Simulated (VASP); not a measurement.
```
CELL_PARAMETERS angstrom
      1.71798    -2.97563     0.00000
      1.71798     2.97563     0.00000
      0.00000     0.00000     5.56232
ATOMIC_POSITIONS crystal
  Tl 0.33333 0.66667 0.25000
  Tl 0.66667 0.33333 0.75000
```

Calculation: PBEsol GGA, VASP's PBE PAW potentials (set 64) (plane waves; VASP). Numerical set-up: 480 eV cut-off, 12×12×6 Γ-centred mesh, first-order Methfessel-Paxton smearing of 0.10 eV, potentials Tl_d.

Question: The ions, cell shape and volume at an external pressure of 1.0 GPa are relaxed. Give the cell that the relaxation ends in.

Answer: 
```
CELL_PARAMETERS angstrom
      1.72377    -2.98565     0.00000
      1.72377     2.98565     0.00000
      0.00000     0.00000     5.43238
ATOMIC_POSITIONS crystal
  Tl 0.33333 0.66667 0.25000
  Tl 0.66667 0.33333 0.75000
```
Space group P6_3/mmc (194), at a tolerance of 0.03 Å.

Question: How do energy and volume change from the first to the last step?

Answer: The energy (σ→0) changes by -0.4 meV/atom and the volume by -1.7 %, in 5 ionic steps.

| step | E(σ→0) (eV) | max force (eV/Å) | pressure (GPa) | volume (Å³) |
|---|---|---|---|---|
| 1 | -5.2632 | 0.000 | 0.27 | 56.87 |
| 2 | -5.2619 | 0.000 | 1.05 | 55.80 |
| 3 | -5.2606 | 0.000 | 1.26 | 55.55 |
| 4 | -5.2629 | 0.000 | 1.11 | 55.77 |
| 5 | -5.2641 | 0.000 | 1.02 | 55.92 |

The crystal is elemental Tl in the hcp structure. This run relaxes it under an external pressure of 1 GPa. The starting cell isn't this level's zero-pressure minimum: its c/a ratio also relaxes, which is why the energy falls although the volume shrinks. The changes in a, c and energy are thus not the effect of pressure alone. Symmetry was kept, so distortions that lower it aren't found.
